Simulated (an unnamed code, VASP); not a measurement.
# Cross-check of HfW2 (HfW2 in the C11b ordering) between VASP and the unnamed code

One calculation is typed for both programs; each brings its own data sets. How far apart do they land? The cell is generated by rule, not measured, and may not be a known phase. The cell is taken from a series of runs on this material, whose earlier steps may have relaxed, scaled, displaced or heated it; both programs get it as it stands.

Program: the unnamed code. Level of theory: plane waves, with VASP 6.6.1 beside it; PBEsol. Results are calculated unless marked as measured.

The structure was built from a prototype and need not be the compound's stable phase.

**1. The starting structure**

Symmetry: I4/mmm, No. 139, tetragonal system. Conventional cell: a = 3.208 Å, b = 3.208 Å, c = 9.981 Å, α = 90.00°, β = 90.00°, γ = 90.00°. Hf has 10 W at 2.88 to 3.21 Å and 4 Hf at 3.21 Å nearest. Nearest to W lie 8 W at 2.68 to 3.21 Å and 5 Hf at 2.88 to 3.21 Å. Farther neighbours are not listed.

**2. VASP: zone-centre phonons, PBEsol**

Second derivatives magnify differences that forces hide, and they need a tight electronic threshold.

Lines of VASP's logs that name or quote its potential files are left out.

Contents of INCAR:

```
SYSTEM = HfW2
PREC = Accurate
ENCUT = 600
EDIFF = 1E-08
NELM = 120
ISMEAR = 1
SIGMA = 0.2
LREAL = .FALSE.
ALGO = Normal
GGA = PS
NBANDS = 17
LASPH = .TRUE.
LORBIT = 11
LWAVE = .FALSE.
LCHARG = .FALSE.
ISIF = 2
IBRION = 8
GGA_COMPAT = .FALSE.
KPAR = 2
```

Contents of POSCAR:

```
HfW2
1.0
    3.2076266028      0.0000000000      0.0000000000
    0.0000000000      3.2076266028      0.0000000000
    1.6038133014      1.6038133014      4.9903484602
Hf W
1 2
Direct
    0.0000000000      0.0000000000      0.0000000000
    0.6782955835      0.6782955835      0.6434088330
    0.3217044165      0.3217044165      0.3565911670
```

Contents of KPOINTS:

```
Automatic mesh
0
Gamma
6 6 6
0 0 0
```

The projector-augmented-wave data sets are Hf_pv and W (PBE family, release 64).

The run is started by

```bash
$ mpirun -np 2 vasp_std
```

Numbers of over 12 decimals in the logs are rounded to 6 here.

Output:

```text
[banner, memory and clock lines left out]
running    2 mpi-ranks, on    1 nodes
 distrk:  each k-point on    1 cores,    2 groups
 distr:  one band on    1 cores,    1 groups

 POSCAR found type information on POSCAR HfW
 POSCAR found :  2 types and       3 ions
|                                                                             |
|               ----> ADVICE to this user running VASP <----                  |
|                                                                             |
|     You enforced a specific xc type in the INCAR file but a different       |
|     [... a line on the potential file left out ...]
|     I HOPE YOU KNOW WHAT YOU ARE DOING!                                     |
|                                                                             |

 LDA part: xc-table for (Slater+PW92), standard interpolation
 POSCAR, INCAR and KPOINTS ok, starting setup
 FFT: planning ... GRIDC
 FFT: planning ... GRID_SOFT
 FFT: planning ... GRID
 WAVECAR not read
 entering main loop
       N       E                     dE             d eps       ncg     rms          rms(c)
DAV:   1     0.766766566673E+02    0.76677E+02   -0.11909E+04  1020   0.133E+03
DAV:   2    -0.346954025090E+02   -0.11137E+03   -0.10819E+03  1330   0.321E+02
DAV:   3    -0.397694197611E+02   -0.50740E+01   -0.48666E+01  1473   0.469E+01
DAV:   4    -0.398486300962E+02   -0.79210E-01   -0.78943E-01  1270   0.665E+00
DAV:   5    -0.398503341662E+02   -0.17041E-02   -0.17028E-02  1488   0.831E-01    0.693E+01
DAV:   6    -0.386922464580E+02    0.11581E+01   -0.15419E+00  1468   0.691E+00    0.353E+01
DAV:   7    -0.383585825282E+02    0.33366E+00   -0.19957E+00  1284   0.731E+00    0.113E+01
DAV:   8    -0.382627228923E+02    0.95860E-01   -0.44684E-01  1442   0.370E+00    0.345E+00
DAV:   9    -0.382593950313E+02    0.33279E-02   -0.36598E-02  1168   0.130E+00    0.262E+00
DAV:  10    -0.382581742133E+02    0.12208E-02   -0.44835E-03  1459   0.346E-01    0.331E-01
DAV:  11    -0.382581611965E+02    0.13017E-04   -0.11827E-04  1329   0.740E-02    0.207E-01
DAV:  12    -0.382581564754E+02    0.47211E-05   -0.35285E-05  1440   0.392E-02    0.496E-02
DAV:  13    -0.382581555136E+02    0.96177E-06   -0.22378E-06  1421   0.977E-03    0.259E-02
DAV:  14    -0.382581552429E+02    0.27072E-06   -0.36138E-06  1500   0.102E-02    0.723E-03
DAV:  15    -0.382581551275E+02    0.11540E-06   -0.94395E-08  1293   0.221E-03    0.217E-03
DAV:  16    -0.382581551197E+02    0.78333E-08   -0.47578E-08  1344   0.111E-03
   1 F= -.38258155E+02 E0= -.38255319E+02  d E =-.850848E-02
 Linear response reoptimize wavefunctions to high precision
DAV:   1    -0.382581551358E+02   -0.16120E-07   -0.22295E-09   753   0.331E-04
DAV:   2    -0.382581551358E+02   -0.40927E-11   -0.17635E-10   619   0.104E-04
 Linear response DOF=           4
 Linear response progress:
  Degree of freedom:   1/  4
       N       E                     dE             d eps       ncg     rms          rms(c)
RMM:   1    -0.211590878073E+00   -0.21159E+00    0.44543E+00  1797   0.129E+01
RMM:   2    -0.213492830133E+00   -0.19020E-02   -0.44523E-02  2410   0.132E+00    0.477E-01
RMM:   3    -0.213355538422E+00    0.13729E-03   -0.33140E-03  3191   0.229E-01    0.193E-01
RMM:   4    -0.213100422592E+00    0.25512E-03   -0.24967E-04  3524   0.679E-02    0.152E-01
RMM:   5    -0.212614784175E+00    0.48564E-03   -0.50721E-05  3140   0.437E-02    0.166E-02
RMM:   6    -0.212562197889E+00    0.52586E-04   -0.73881E-06  3633   0.127E-02    0.144E-02
RMM:   7    -0.212578753162E+00   -0.16555E-04   -0.12528E-06  3142   0.642E-03    0.179E-03
RMM:   8    -0.212580548014E+00   -0.17949E-05    0.17302E-06  3663   0.195E-03    0.123E-03
RMM:   9    -0.212580949728E+00   -0.40171E-06    0.59696E-07  3592   0.955E-04    0.462E-04
RMM:  10    -0.212581427275E+00   -0.47755E-06    0.16787E-08  3861   0.569E-04    0.642E-05
RMM:  11    -0.212581547621E+00   -0.12035E-06    0.53753E-08  3825   0.427E-04    0.223E-05
RMM:  12    -0.212581541368E+00    0.62527E-08    0.15608E-07  3975   0.360E-04    0.200E-05
RMM:  13    -0.212581538579E+00    0.27888E-08    0.13714E-07  3970   0.325E-04    0.786E-06
RMM:  14    -0.212581528558E+00    0.10021E-07    0.12215E-07  3907   0.305E-04    0.654E-06
RMM:  15    -0.212581530314E+00   -0.17556E-08    0.17684E-07  3771   0.295E-04    0.535E-06
RMM:  16    -0.212581531770E+00   -0.14560E-08    0.14961E-07  3664   0.288E-04    0.478E-06
RMM:  17    -0.212581535372E+00   -0.36018E-08    0.14133E-07  3556   0.284E-04    0.165E-06
RMM:  18    -0.212581535467E+00   -0.95876E-10    0.16874E-07  3371   0.282E-04    0.326E-06
RMM:  19    -0.212581536088E+00   -0.62018E-09    0.12404E-07  3368   0.281E-04    0.220E-06
RMM:  20    -0.212581535155E+00    0.93284E-09    0.18574E-07  3357   0.280E-04    0.282E-06
[...]
RMM:  52    -0.212581534143E+00    0.11299E-08    0.19918E-07  3135   0.279E-04    0.240E-06
RMM:  53    -0.212581535631E+00   -0.14886E-08    0.19376E-07  3166   0.279E-04    0.168E-06
RMM:  54    -0.212581534372E+00    0.12591E-08    0.20727E-07  3135   0.279E-04    0.187E-06
RMM:  55    -0.212581535900E+00   -0.15282E-08    0.17477E-07  3142   0.279E-04    0.171E-06
RMM:  56    -0.212581534463E+00    0.14374E-08    0.19370E-07  3155   0.279E-04    0.223E-06
RMM:  57    -0.212581535883E+00   -0.14196E-08    0.22310E-07  3155   0.279E-04    0.210E-06
RMM:  58    -0.212581534739E+00    0.11439E-08    0.20308E-07  3136   0.279E-04    0.176E-06
RMM:  59    -0.212581536177E+00   -0.14379E-08    0.15806E-07  3137   0.279E-04    0.142E-06
RMM:  60    -0.212581534744E+00    0.14322E-08    0.21494E-07  3128   0.279E-04    0.174E-06
RMM:  61    -0.212581536126E+00   -0.13817E-08    0.19153E-07  3133   0.279E-04    0.164E-06
 first order change of Fermi-energy  -0.19888E-03
 force on displaced ion       1 direction 1 :  -9.027   0.000   0.000
 Linear response progress:
  Degree of freedom:   2/  4
       N       E                     dE             d eps       ncg     rms          rms(c)
RMM:   1    -0.239990853251E+00   -0.23999E+00    0.47442E+00  1273   0.129E+01
RMM:   2    -0.245342482591E+00   -0.53516E-02   -0.45353E-02  1568   0.135E+00    0.605E-01
RMM:   3    -0.245409286626E+00   -0.66804E-04   -0.88648E-03  1765   0.415E-01    0.361E-01
RMM:   4    -0.244126682461E+00    0.12826E-02   -0.22663E-03  1678   0.244E-01    0.228E-01
RMM:   5    -0.243904523744E+00    0.22216E-03   -0.19770E-04  2103   0.720E-02    0.137E-01
RMM:   6    -0.243620098985E+00    0.28442E-03   -0.47898E-05  2025   0.339E-02    0.206E-02
RMM:   7    -0.243582511547E+00    0.37587E-04    0.13794E-05  2134   0.141E-02    0.361E-03
RMM:   8    -0.243587460094E+00   -0.49485E-05    0.71743E-06  2152   0.549E-03    0.873E-04
RMM:   9    -0.243586586810E+00    0.87328E-06    0.18807E-05  2347   0.184E-03    0.664E-04
RMM:  10    -0.243585842683E+00    0.74413E-06    0.13909E-05  2290   0.879E-04    0.381E-04
RMM:  11    -0.243584377224E+00    0.14655E-05    0.81658E-06  2202   0.726E-04    0.132E-04
RMM:  12    -0.243584632711E+00   -0.25549E-06    0.38417E-06  2237   0.466E-04    0.341E-05
RMM:  13    -0.243584603129E+00    0.29583E-07    0.23448E-06  2498   0.364E-04    0.191E-05
RMM:  14    -0.243584607925E+00   -0.47964E-08    0.14738E-06  2516   0.322E-04    0.233E-05
[...]
RMM:  53    -0.243584514807E+00    0.16608E-08   -0.18261E-07  2320   0.275E-04    0.119E-06
RMM:  54    -0.243584515384E+00   -0.57728E-09   -0.12998E-07  2071   0.275E-04    0.137E-06
RMM:  55    -0.243584516168E+00   -0.78411E-09   -0.17278E-07  2062   0.275E-04    0.288E-06
RMM:  56    -0.243584515511E+00    0.65770E-09   -0.13883E-07  2079   0.275E-04    0.504E-07
RMM:  57    -0.243584515281E+00    0.22971E-09   -0.16028E-07  2068   0.275E-04    0.107E-06
RMM:  58    -0.243584516073E+00   -0.79164E-09   -0.15740E-07  2068   0.275E-04    0.953E-07
RMM:  59    -0.243584516225E+00   -0.15219E-09   -0.16846E-07  2067   0.276E-04    0.286E-06
RMM:  60    -0.243584516030E+00    0.19496E-09   -0.94720E-08  2067   0.275E-04    0.646E-07
 first order change of Fermi-energy  -0.33674E-03
 force on displaced ion       1 direction 3 :  -0.000  -0.000 -10.870
 Linear response progress:
  Degree of freedom:   3/  4
       N       E                     dE             d eps       ncg     rms          rms(c)
RMM:   1    -0.116660051472E+00   -0.11666E+00   -0.85137E-02  4461   0.163E+00
RMM:   2    -0.116888683334E+00   -0.22863E-03   -0.34642E-03  3550   0.347E-01    0.257E-01
RMM:   3    -0.116469571464E+00    0.41911E-03   -0.39321E-04  4132   0.923E-02    0.154E-01
RMM:   4    -0.116525298736E+00   -0.55727E-04   -0.35057E-04  3747   0.102E-01    0.156E-02
RMM:   5    -0.116527309655E+00   -0.20109E-05   -0.15921E-05  4346   0.164E-02    0.846E-03
RMM:   6    -0.116533097598E+00   -0.57879E-05   -0.26453E-06  4328   0.615E-03    0.435E-03
RMM:   7    -0.116538501199E+00   -0.54036E-05   -0.32693E-07  4363   0.255E-03    0.112E-03
RMM:   8    -0.116537950392E+00    0.55081E-06   -0.73842E-07  4508   0.102E-03    0.429E-04
RMM:   9    -0.116537476513E+00    0.47388E-06   -0.46560E-07  4816   0.399E-04    0.131E-04
RMM:  10    -0.116537308148E+00    0.16837E-06   -0.54242E-07  4838   0.246E-04    0.623E-05
RMM:  11    -0.116537232945E+00    0.75203E-07   -0.42382E-07  4953   0.211E-04    0.200E-05
RMM:  12    -0.116537216343E+00    0.16602E-07   -0.52479E-07  5260   0.193E-04    0.625E-06
RMM:  13    -0.116537214436E+00    0.19065E-08   -0.52202E-07  5245   0.188E-04    0.181E-06
RMM:  14    -0.116537214558E+00   -0.12188E-09   -0.48560E-07  4959   0.187E-04    0.703E-07
RMM:  15    -0.116537215558E+00   -0.99954E-09   -0.50626E-07  4424   0.186E-04    0.185E-07
RMM:  16    -0.116537215578E+00   -0.20026E-10   -0.47506E-07  4181   0.186E-04    0.916E-08
 first order change of Fermi-energy  -0.67072E-04
 force on displaced ion       2 direction 1 :  -8.974   0.000   0.036
 Linear response progress:
  Degree of freedom:   4/  4
       N       E                     dE             d eps       ncg     rms          rms(c)
RMM:   1    -0.133254831775E+00   -0.13325E+00   -0.78054E-02  1990   0.175E+00
RMM:   2    -0.132130290345E+00    0.11245E-02   -0.32973E-03  1582   0.346E-01    0.630E-01
RMM:   3    -0.131874918194E+00    0.25537E-03   -0.66551E-03  1826   0.374E-01    0.355E-01
RMM:   4    -0.130985592618E+00    0.88933E-03   -0.11548E-03  1527   0.181E-01    0.187E-01
RMM:   5    -0.130944019936E+00    0.41573E-04   -0.22905E-04  1720   0.802E-02    0.109E-01
RMM:   6    -0.131065855769E+00   -0.12184E-03   -0.94760E-05  1645   0.533E-02    0.212E-02
RMM:   7    -0.131082485254E+00   -0.16629E-04   -0.56581E-06  1822   0.108E-02    0.782E-03
RMM:   8    -0.131087455551E+00   -0.49703E-05   -0.90320E-07  1814   0.492E-03    0.118E-03
RMM:   9    -0.131084913376E+00    0.25422E-05   -0.17476E-07  1950   0.152E-03    0.739E-04
RMM:  10    -0.131083797056E+00    0.11163E-05   -0.38199E-08  1965   0.616E-04    0.149E-04
RMM:  11    -0.131083794671E+00    0.23851E-08   -0.37911E-08  2074   0.264E-04    0.424E-05
 first order change of Fermi-energy  -0.14342E+01
 force on displaced ion       2 direction 3 :   0.000   0.000 -15.468
 Linear response finished
```

From OUTCAR (step 2):

```text
ion  position               nearest neighbor table
   1  0.000  0.000  0.000-   2 2.88   3 2.88   2 2.88   2 2.88   3 2.88   3 2.88   2 2.88   3 2.88
                             3 3.21   2 3.21
   2  0.678  0.678  0.643-   3 2.68   3 2.68   3 2.68   3 2.68   1 2.88   1 2.88   1 2.88   1 2.88
                             1 3.21
   3  0.322  0.322  0.357-   2 2.68   2 2.68   2 2.68   2 2.68   1 2.88   1 2.88   1 2.88   1 2.88
                             1 3.21

  LATTYP: Found a body centered tetragonal cell.
 ALAT       =     3.2076266028
 C/A-ratio  =     3.1115519842

 Subroutine GETGRP returns: Found 16 space group operations
 (whereof 16 operations were pure point group operations)

The static configuration has the point symmetry D_4h.

 Found     30 irreducible k-points:

   k-points           NKPTS =     30   k-points in BZ     NKDIM =     30   number of bands    NBANDS=     17

   dimension x,y,z NGX =    28 NGY =   28 NGZ =   48
   dimension x,y,z NGXF=    56 NGYF=   56 NGZF=   96

   ENCUT  =  600.0 eV  44.10 Ry    6.64 a.u.   6.41  6.41 10.95*2*pi/ulx,y,z

   NELECT =      22.0000    total number of electrons

 k-points in reciprocal lattice and weights: Automatic mesh
   0.00000000  0.00000000  0.00000000       0.005
   0.16666667  0.00000000  0.00000000       0.037
   0.33333333  0.00000000  0.00000000       0.037
   0.50000000  0.00000000  0.00000000       0.019
   0.16666667  0.16666667  0.00000000       0.037
   0.33333333  0.16666667  0.00000000       0.074
   0.50000000  0.16666667  0.00000000       0.074
  -0.33333333  0.16666667  0.00000000       0.074
  -0.16666667  0.16666667  0.00000000       0.019
[...]
-0.16666667 -0.16666667  0.33333333       0.019
   0.00000000  0.00000000  0.50000000       0.005

 average (electrostatic) potential at core
       1 -34.6593       2 -38.2724       3 -38.2724

  Total       -0.6287959     -0.6287959     -0.1896206      0.0000000      0.0000000      0.0000000
  in kB      -19.6210305    -19.6210305     -5.9169468      0.0000000      0.0000000      0.0000000
  external PRESSURE =     -15.0530026 kB  Pullay stress =       0.0000000 kB

  energy-cutoff  :      600.00
  volume of cell :       51.35
      direct lattice vectors                 reciprocal lattice vectors
     3.207626603  0.000000000  0.000000000     0.311756985  0.000000000 -0.100193404
     0.000000000  3.207626603  0.000000000     0.000000000  0.311756985 -0.100193404
     1.603813301  1.603813301  4.990348460     0.000000000  0.000000000  0.200386808

 POSITION                                       TOTAL-FORCE (eV/Angst)
 -----------------------------------------------------------------------------------
      0.00000      0.00000      0.00000         0.000000      0.000000      0.000000
      3.20763      3.20763      3.21083         0.000000      0.000000     -0.139951
      1.60381      1.60381      1.77951        -0.000000     -0.000000      0.139951
 -----------------------------------------------------------------------------------
    total drift:                                0.000000      0.000000     -0.000000

 Eigenvectors and eigenvalues of the dynamical matrix
 ----------------------------------------------------

   1 f  =    5.820803 THz    36.573182 2PiTHz  194.161079 cm-1    24.072895 meV
             X         Y         Z           dx          dy          dz
      0.000000  0.000000  0.000000    -0.000000    0.000000    0.000000
      3.207627  3.207627  3.210834    -0.000000    0.000000    0.707107
      1.603813  1.603813  1.779514     0.000000   -0.000000   -0.707107

   2 f  =    4.704050 THz    29.556419 2PiTHz  156.910222 cm-1    19.454379 meV
             X         Y         Z           dx          dy          dz
      0.000000  0.000000  0.000000    -0.000000    0.000000   -0.820140
      3.207627  3.207627  3.210834    -0.000000    0.000000    0.404580
      1.603813  1.603813  1.779514     0.000000   -0.000000    0.404580

   3 f  =    4.286664 THz    26.933904 2PiTHz  142.987721 cm-1    17.728210 meV
             X         Y         Z           dx          dy          dz
      0.000000  0.000000  0.000000     0.045423    0.818904    0.000000
      3.207627  3.207627  3.210834    -0.022406   -0.403936   -0.000000
      1.603813  1.603813  1.779514    -0.022406   -0.403936   -0.000000

   4 f  =    4.286664 THz    26.933904 2PiTHz  142.987721 cm-1    17.728210 meV
             X         Y         Z           dx          dy          dz
      0.000000  0.000000  0.000000    -0.818904    0.045423    0.000000
      3.207627  3.207627  3.210834     0.403936   -0.022406   -0.000000
      1.603813  1.603813  1.779514     0.403936   -0.022406   -0.000000

   5 f  =    4.224134 THz    26.541016 2PiTHz  140.901941 cm-1    17.469606 meV
             X         Y         Z           dx          dy          dz
      0.000000  0.000000  0.000000    -0.000000   -0.000000    0.000000
      3.207627  3.207627  3.210834     0.613058    0.352364    0.000000
      1.603813  1.603813  1.779514    -0.613058   -0.352364    0.000000

   6 f  =    4.224134 THz    26.541016 2PiTHz  140.901941 cm-1    17.469606 meV
             X         Y         Z           dx          dy          dz
      0.000000  0.000000  0.000000    -0.000000    0.000000    0.000000
      3.207627  3.207627  3.210834    -0.352364    0.613058   -0.000000
      1.603813  1.603813  1.779514     0.352364   -0.613058   -0.000000

   7 f/i=    0.002476 THz     0.015555 2PiTHz    0.082576 cm-1     0.010238 meV
             X         Y         Z           dx          dy          dz
      0.000000  0.000000  0.000000     0.256390   -0.511466   -0.000000
      3.207627  3.207627  3.210834     0.259891   -0.518450   -0.000000
      1.603813  1.603813  1.779514     0.259891   -0.518450   -0.000000

   8 f/i=    0.002476 THz     0.015555 2PiTHz    0.082576 cm-1     0.010238 meV
             X         Y         Z           dx          dy          dz
      0.000000  0.000000  0.000000     0.511466    0.256390   -0.000000
      3.207627  3.207627  3.210834     0.518450    0.259891   -0.000000
      1.603813  1.603813  1.779514     0.518450    0.259891   -0.000000

   9 f/i=    0.002905 THz     0.018250 2PiTHz    0.096886 cm-1     0.012012 meV
             X         Y         Z           dx          dy          dz
      0.000000  0.000000  0.000000    -0.000000    0.000000   -0.572163
      3.207627  3.207627  3.210834    -0.000000    0.000000   -0.579927
      1.603813  1.603813  1.779514    -0.000000    0.000000   -0.579927

 ELASTIC MODULI CONTR FROM IONIC RELAXATION (kBar)
 Direction    XX          YY          ZZ          XY          YZ          ZX
 --------------------------------------------------------------------------------
 XX         -80.7394    -80.7394   -166.4833      0.0000     -0.0000      0.0000
 YY         -80.7394    -80.7394   -166.4833      0.0000     -0.0000      0.0000
 ZZ        -166.4833   -166.4833   -343.2855      0.0000     -0.0000      0.0000
 XY           0.0000      0.0000      0.0000      0.0000      0.0000      0.0000
 YZ          -0.0000     -0.0000     -0.0000      0.0000   -260.3455      0.0000
 ZX           0.0000      0.0000      0.0000      0.0000      0.0000   -177.2444
 --------------------------------------------------------------------------------
```

(Continued in part 2 of 2.)

[Lines on the potential files, build, host, timing and source positions are cut from VASP's logs without a mark.]

[Logs are printed without paths, hosts, clocks, repeated set-up lines and the standing remarks that a program may print on its own settings, such as how far it seeks lower states.]

[Hosts, paths, dates, database ids (printed as entryN), source tags and the programs' standing remarks are cut or masked in the printed files.]

[VASP runs that did not converge can be left out without a line of their own.]
